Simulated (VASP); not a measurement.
# Au5C in VASP: relaxation of the atoms with PBE

Aim: the relaxation of the atoms of Au5C with PBE.

Program: VASP 6.6.1. These are calculated values, not measurements. Logs are shortened: lines on timing, memory, paths and dates and some standing lists are left out, and cuts for length are marked.

## 1. The cell of the first run

The cell holds a slab with vacuum, 6 atoms: a = 4.080 Å, b = 2.885 Å, c = 24.434 Å, α = 90.00°, β = 90.00°, γ = 90.00°.

## 2. Relaxation of the atoms, PBE

INCAR

```
SYSTEM = Au5C
PREC = Accurate
ENCUT = 520
EDIFF = 1E-7
ISMEAR = -1
SIGMA = 0.1
LREAL = .FALSE.
LASPH = .TRUE.
NELM = 80
ALGO = Normal
ISIF = 2
LWAVE = .FALSE.
LCHARG = .FALSE.
LDIPOL = .TRUE.
IDIPOL = 3
DIPOL = 0.5 0.5 0.514
GGA = PE
IBRION = 2
NSW = 80
EDIFFG = -0.02
KPAR = 4
```

KPOINTS

```
Automatic mesh
0
G
  7 10 1
  0 0 0
```

POSCAR

```
Au5C
1.0
    4.0800000000      0.0000000000      0.0000000000
    0.0000000000      2.8849956672      0.0000000000
    0.0000000000      0.0000000000     24.4335675705
Au C
5 1
Selective dynamics
Direct
    0.0000000000      0.0000000000      0.3683457184  F F F
    0.5000000000      0.5000000000      0.4273832629  F F F
    0.0000000000      0.0000000000      0.4903814769  T T T
    0.5000000000      0.5000000000      0.5553316539  T T T
    0.0000000000      0.0000000000      0.6111906306  T T T
    0.5000000000      0.5000000000      0.6316542816  T T T
```

Potentials or basis: VASP PAW PBE potentials, release 64 (Au, C).

The run is started by

```
$ cat potpaw_PBE.64/Au/POTCAR potpaw_PBE.64/C/POTCAR > POTCAR
$ mpirun -np 4 vasp_std > vasp.out
```

OUTCAR:

```text
SYSTEM = Au5C
   PREC = Accurate
   ENCUT = 520
   EDIFF = 1E-7
   ISMEAR = -1
   LREAL = .FALSE.
   LASPH = .TRUE.
   NELM = 80
   ISIF = 2
   GGA = PE
   IBRION = 2
   NSW = 80
   EDIFFG = -0.02

 ion  position               nearest neighbor table
   1  0.000  0.000  0.368-   2 2.88   2 2.88   2 2.88   2 2.88   3 2.98
   2  0.500  0.500  0.427-   1 2.88   1 2.88   1 2.88   1 2.88   3 2.93   3 2.93   3 2.93   3 2.93
                             4 3.13
   3  0.000  0.000  0.490-   2 2.93   2 2.93   2 2.93   2 2.93   5 2.95   4 2.96   4 2.96   4 2.96
                             4 2.96   1 2.98
   4  0.500  0.500  0.555-   6 1.86   5 2.85   5 2.85   5 2.85   5 2.85   3 2.96   3 2.96   3 2.96
                             3 2.96   2 3.13
   5  0.000  0.000  0.611-   6 2.55   6 2.55   6 2.55   6 2.55   4 2.85   4 2.85   4 2.85   4 2.85
                             3 2.95
   6  0.500  0.500  0.632-   4 1.86   5 2.55   5 2.55   5 2.55   5 2.55

  LATTYP: Found a simple orthorhombic cell.
 ALAT       =     2.8849956672
 B/A-ratio  =     1.4142135624
 C/A-ratio  =     8.4691869206

  Lattice vectors:

 A1 = (   0.0000000000,  -2.8849956672,   0.0000000000)
 A2 = (   4.0800000000,   0.0000000000,   0.0000000000)
 A3 = (   0.0000000000,   0.0000000000,  24.4335675705)

Analysis of symmetry for initial positions (statically):
=====================================================================
 Subroutine PRICEL returns:
 Original cell was already a primitive cell.

 Routine SETGRP: Setting up the symmetry group for a
 simple orthorhombic supercell.

 Subroutine GETGRP returns: Found  4 space group operations
 (whereof  4 operations were pure point group operations)
 out of a pool of  8 trial point group operations.

The static configuration has the point symmetry C_2v.

Analysis of symmetry for dynamics (positions and initial velocities):
=====================================================================
 Subroutine PRICEL returns:
 Original cell was already a primitive cell.

 Routine SETGRP: Setting up the symmetry group for a
 simple orthorhombic supercell.

 Subroutine GETGRP returns: Found  4 space group operations
 (whereof  4 operations were pure point group operations)
 out of a pool of  8 trial point group operations.

The dynamic configuration has the point symmetry C_2v.

Analysis of constrained symmetry for selective dynamics:
=====================================================================
 Subroutine PRICEL returns:
 Original cell was already a primitive cell.

 Routine SETGRP: Setting up the symmetry group for a
 simple orthorhombic supercell.

 Subroutine GETGRP returns: Found  4 space group operations
 (whereof  4 operations were pure point group operations)
 out of a pool of  8 trial point group operations.

The constrained configuration has the point symmetry C_2v.

 Subroutine INISYM returns: Found  4 space group operations
 (whereof  4 operations are pure point group operations),
 and found     1 'primitive' translations

----------------------------------------------------------------------------------------

                                     Primitive cell

  volume of cell :     287.6022

  direct lattice vectors                    reciprocal lattice vectors
     4.080000000  0.000000000  0.000000000     0.245098039  0.000000000  0.000000000
     0.000000000  2.884995667  0.000000000     0.000000000  0.346620971  0.000000000
     0.000000000  0.000000000 24.433567570     0.000000000  0.000000000  0.040927302

  length of vectors
     4.080000000  2.884995667 24.433567570     0.245098039  0.346620971  0.040927302

  position of ions in fractional coordinates (direct lattice)
     0.000000000  0.000000000  0.368345718
     0.500000000  0.500000000  0.427383263
     0.000000000  0.000000000  0.490381477
     0.500000000  0.500000000  0.555331654
     0.000000000  0.000000000  0.611190631
     0.500000000  0.500000000  0.631654282

  ion indices of the primitive-cell ions
[... 28 lines left out ...]

 Subroutine IBZKPT returns following result:
 ===========================================

 Found     24 irreducible k-points:

 Following reciprocal coordinates:
            Coordinates               Weight
  0.000000  0.000000  0.000000      1.000000
  0.142857  0.000000  0.000000      2.000000
  0.285714  0.000000  0.000000      2.000000
  0.428571  0.000000  0.000000      2.000000
  0.000000  0.100000  0.000000      2.000000
  0.142857  0.100000  0.000000      4.000000
[... 16 lines left out ...]
  0.285714  0.500000  0.000000      2.000000
  0.428571  0.500000  0.000000      2.000000
   k-points           NKPTS =     24   k-points in BZ     NKDIM =     24   number of bands    NBANDS=     35
   number of dos      NEDOS =    301   number of ions     NIONS =      6
   total plane-waves  NPLWV = 138240
   dimension x,y,z NGX =    30 NGY =   24 NGZ =  192
   dimension x,y,z NGXF=    60 NGYF=   48 NGZF=  384
   ions per type =               5   1
   NGX,Y,Z   is equivalent  to a cutoff of  12.22, 13.83, 13.06 a.u.
   NGXF,Y,Z  is equivalent  to a cutoff of  24.45, 27.66, 26.13 a.u.
 SYSTEM =  Au5C
   PREC   = accura    normal or accurate (medium, high low for compatibility)
   ISTART =      0    job   : 0-new  1-cont  2-samecut
   ICHARG =      2    charge: 1-file 2-atom 10-const
   ISPIN  =      1    spin polarized calculation?
   LNONCOLLINEAR =      F non collinear calculations
   LSORBIT =      F    spin-orbit coupling
   LASPH  =      T    aspherical Exc in radial PAW
   ENCUT  =  520.0 eV  38.22 Ry    6.18 a.u.   7.59  5.36 45.43*2*pi/ulx,y,z
   NELM   =     80;   NELMIN=  2; NELMDL= -5     # of ELM steps
   EDIFF  = 0.1E-06   stopping-criterion for ELM
   LREAL  =      F    real-space projection
   EDIFFG = -.2E-01   stopping-criterion for IOM
   NSW    =     80    number of steps for IOM
   IBRION =      2    ionic relax: 0-MD 1-quasi-New 2-CG
   NFREE  =      1    steps in history (QN), initial steepest desc. (CG)
   ISIF   =      2    stress and relaxation
   ISYM   =      2    0-nonsym 1-usesym 2-fastsym
   POTIM  = 0.5000    time-step for ionic-motion
   TEBEG  =    0.0;   TEEND  =   0.0 temperature during run
   PSTRESS=    0.0 pullay stress
   NELECT =      59.0000    total number of electrons
   NUPDOWN=      -1.0000    fix difference up-down
   EMIN   =  10.00;   EMAX   =-10.00  energy-range for DOS
   EFERMI =   0.00;   METHOD = LEGACY
   ISMEAR =    -1;   SIGMA  =   0.10  broadening in eV -4-tet -1-fermi 0-gaus
   EFERMI_NEDOS =   21; number of points for ismear=-14 and -15
   IALGO  =     38    algorithm
   IMIX   =      4    mixing-type and parameters
     AMIX     =   0.40;   BMIX     =  1.00
     AMIX_MAG =   1.60;   BMIX_MAG =  1.00
  volume/ion in A,a.u.               =      47.93       323.47
  Fermi-wavevector in a.u.,A,eV,Ry     =   0.965520  1.824569 12.683753  0.932230
  Thomas-Fermi vector in A             =   2.095244
   LORBIT       =      0    0 simple, 1 ext, 2 COOP (PROOUT), +10 PAW based schemes
   GGA     = PE    functional components
   LHFCALC =     F    Hartree Fock is set to
   AEXX    =    0.0000 exact exchange contribution
   IVDW    =     0    specifies the selected vdW correction
   LEPSILON=     F    determine dielectric tensor
   LRPA    =     F    only Hartree local field effects (RPA)
 conjugate gradient relaxation of ions
 non-spin polarized calculation
  energy-cutoff  :      520.00
  volume of cell :      287.60
 maximum number of plane-waves:      7799
   NGX = 15   NGY = 11   NGZ = 91

--------------------------------------- Ionic step        1  -------------------------------------------

 number of electron      58.9999994 magnetization

 Free energy of the ion-electron system (eV)
  ---------------------------------------------------
  ext. energy  EPLUGINS =         0.00000000
  ---------------------------------------------------
  free energy    TOTEN  =       -19.21150834 eV

  energy without entropy =      -19.13298354  energy(sigma->0) =      -19.17224594

------------------------ aborting loop because EDIFF is reached ----------------------------------------

  FORCE on cell =-STRESS in cart. coord.  units (eV):
  Direction    XX          YY          ZZ          XY          YZ          ZX
  --------------------------------------------------------------------------------------
  -------------------------------------------------------------------------------------
  Total       -0.5776210      0.5170052      7.4138514      0.0000000      0.0000000      0.0000000
  in kB       -3.2178169      2.8801380     41.3011598      0.0000000      0.0000000      0.0000000
  external PRESSURE =      13.6544936 kB  Pullay stress =       0.0000000 kB
[... 101 lines left out ...]
  FREE ENERGIE OF THE ION-ELECTRON SYSTEM (eV)
  ---------------------------------------------------
  free  energy   TOTEN  =       -19.5583282845 eV

  energy  without entropy=      -19.4738885264  energy(sigma->0) =      -19.51610841

 dipolmoment           0.000000      0.000000     -0.026342 electrons x Angstroem

[... ionic steps 4 to 22 ...]

--------------------------------------- Ionic step       23  -------------------------------------------

 number of electron      58.9999994 magnetization

------------------------ aborting loop because EDIFF is reached ----------------------------------------
[... 75 lines left out ...]
--------------------------------------- Ionic step       25  -------------------------------------------

 number of electron      58.9999994 magnetization

 dipolmoment           0.000000      0.000000      0.030480 electrons x Angstroem

 Free energy of the ion-electron system (eV)
  ---------------------------------------------------
  ext. energy  EPLUGINS =         0.00000000
  ---------------------------------------------------
  free energy    TOTEN  =       -19.91719417 eV

  energy without entropy =      -19.82272553  energy(sigma->0) =      -19.86995985

 E-fermi :  -0.7348     XC(G=0):  -4.9673

 val. band max:       -0.8028866582   @ k =   0.1429   0.4000   0.0000
 cond. band min:      -0.6641168265   @ k =   0.2857   0.1000   0.0000
 fundamental gap:      0.1387698317
 Fermi energy:        -0.7348321742

 k-point     1 :       0.0000    0.0000    0.0000
  band No.  band energies     occupation
      1     -12.1754      2.00000
      2      -9.0933      2.00000
      3      -7.1577      2.00000
      4      -6.9894      2.00000
      5      -6.7088      2.00000
      6      -6.2748      2.00000
[... 901 lines left out ...]
     34       2.8768      0.00000
     35       2.9121      0.00000

------------------------ aborting loop because EDIFF is reached ----------------------------------------

 vacuum level on the upper side and lower side of the slab       (xc-potential included)         0.220        -0.240

  FORCE on cell =-STRESS in cart. coord.  units (eV):
  Direction    XX          YY          ZZ          XY          YZ          ZX
  --------------------------------------------------------------------------------------
  -------------------------------------------------------------------------------------
  Total       -6.3347667     -5.2601494     -0.1595696      0.0000000      0.0000000      0.0000000
  in kB      -35.2897837    -29.3032944     -0.8889318      0.0000000      0.0000000      0.0000000
  external PRESSURE =     -21.8273366 kB  Pullay stress =       0.0000000 kB
[... 21 lines left out ...]
  FREE ENERGIE OF THE ION-ELECTRON SYSTEM (eV)
  ---------------------------------------------------
  free  energy   TOTEN  =       -19.9171941672 eV

  energy  without entropy=      -19.8227255294  energy(sigma->0) =      -19.86995985

 reached required accuracy - stopping structural energy minimisation

 vacuum level on the upper side and lower side of the slab         4.845         4.375
```

Run time: 17 min. Hardware: 4 MPI ranks of AMD EPYC 9R45 (Zen 5), shared host; peak memory 0.5 GiB.

What came out:

```
Free energy               : -19.9172 eV
Energy gained by relaxing : 117.6 meV/atom
Ionic steps               : 25
Band gap on the k mesh    : zero (an odd number of electrons rules out a gap without spin polarisation)
```

Step by step:
| step | energy change (eV) | largest force on free atoms (eV/Å) | pressure (GPa) |
| --- | --- | --- | --- |
| 1 | 0.0000 | 3.7164 | 1.37 |
| 2 | -0.3239 | 0.8899 | -0.78 |
| 3 | -0.3468 | 0.9488 | -0.44 |
| 4 | -0.3471 | 0.9384 | -0.48 |
| 5 | -0.3953 | 0.7828 | -0.60 |
| 6 | -0.4922 | 0.4802 | -0.80 |
| 7 | -0.5963 | 0.5528 | -0.90 |
| 8 | -0.2064 | 1.5637 | -0.36 |
| 9 | -0.6114 | 0.6547 | -0.91 |
| 10 | -0.6142 | 0.7567 | -0.90 |
| 11 | -0.6518 | 0.6230 | -1.12 |
| 12 | -0.6531 | 0.5190 | -1.10 |
| 13 | -0.6666 | 0.7304 | -1.59 |
| 14 | -0.6698 | 0.5200 | -1.45 |
| 15 | -0.6895 | 0.2194 | -1.63 |
| 16 | -0.6937 | 0.1612 | -1.74 |
| 17 | -0.6983 | 0.1112 | -1.88 |
| 18 | -0.6995 | 0.1405 | -1.98 |
| 19 | -0.7022 | 0.1141 | -2.00 |
| 20 | -0.7023 | 0.1121 | -2.01 |
| 21 | -0.7039 | 0.0793 | -2.06 |
| 22 | -0.7053 | 0.0557 | -2.16 |
| 23 | -0.7055 | 0.0511 | -2.16 |
| 24 | -0.7055 | 0.0338 | -2.16 |
| 25 | -0.7057 | 0.0172 | -2.18 |

Final structure:
```
Au C
1.0
     4.08000    0.00000    0.00000
     0.00000    2.88500    0.00000
     0.00000    0.00000   24.43357
Au C
5 1
Direct
  0.00000 0.00000 0.36835
  0.50000 0.50000 0.42738
  0.00000 0.00000 0.49024
  0.50000 0.50000 0.55167
  0.00000 0.00000 0.64714
  0.50000 0.50000 0.63509
```

Levels at points of the mesh, in eV from the Fermi level:
```
           k point  band 26  band 27  band 28  band 29  band 30  band 31  band 32  band 33  band 34  band 35
(0.00, 0.00, 0.00)    -2.20    -2.02    -1.63    -1.29    -0.84     1.13     1.74     2.00     3.21     4.29
(0.00, 0.50, 0.00)    -1.74    -0.27     0.09     0.49     0.84     1.36     1.75     3.15     4.15     5.10
```

Caveat: spin-orbit coupling is left out, which moves the levels of the heavy elements.

The gap in the log of VASP goes by the Fermi energy; the results here count the filled bands.